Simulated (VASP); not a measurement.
Method: LDA (Ceperley-Alder, Perdew-Zunger), VASP's LDA PAW potentials (set 64) (plane waves; VASP).

VASP ran on this input.

File POSCAR:
```
ZnF2
1
    4.6396842749     0.0000000000     0.0000000000
   -0.0000000000     4.6396842749     0.0000000000
    0.0000000000     0.0000000000     3.0938285647
Zn F
2 4
Direct
  1.0000000000   1.0000000000   0.0000000000
  0.5000000000   0.5000000000   0.5000000000
  0.3032236721   0.3032236721   0.0000000000
  0.8032236721   0.1967763279   0.5000000000
  0.1967763279   0.8032236721   0.5000000000
  0.6967763279   0.6967763279   1.0000000000
```

**INCAR**
```
SYSTEM = ZnF2
PREC = Accurate; ENCUT = 520; LREAL = .False.
LASPH = .True.; NBANDS = 93
EDIFF = 1E-7; NELM = 100; ALGO = Normal
LMAXMIX = 4
ISMEAR = 0; SIGMA = 0.01
LWAVE = .False.; LCHARG = .False.; NEDOS = 1001
LOPTICS = .True.; CSHIFT = 0.1
```

### KPOINTS
```
Automatic
0
gamma
6 6 9
0 0 0
```

POTCAR, in this order: Zn F (LDA.64 set). Program: vasp_std.

### Question
Predict the energy per atom (σ→0), band gap (on the k-mesh).

### Answer

```
Property                           Value
------------------------  --------------
energy per atom (σ→0)     -4506 meV/atom
band gap (on the k-mesh)         3.39 eV
```

OSZICAR:
```
...
DAV:  10    -0.270362595750E+02   -0.24832E-03   -0.31303E-03 10263   0.198E-01    0.594E-02
DAV:  11    -0.270362790319E+02   -0.19457E-04   -0.42989E-05 10704   0.112E-01    0.462E-02
DAV:  12    -0.270362704380E+02    0.85939E-05   -0.17466E-05 10825   0.729E-02    0.446E-03
DAV:  13    -0.270362706629E+02   -0.22496E-06   -0.24717E-06 10344   0.531E-03    0.370E-03
DAV:  14    -0.270362705607E+02    0.10224E-06   -0.17711E-07 10638   0.218E-03    0.174E-03
DAV:  15    -0.270362705511E+02    0.96188E-08   -0.11961E-08  5472   0.161E-03
   1 F= -.27036271E+02 E0= -.27036271E+02  d E =-.295962E-12
 imaginary and real dielectric function
```

The compound is ZnF2 in the rutile structure. It was relaxed first.
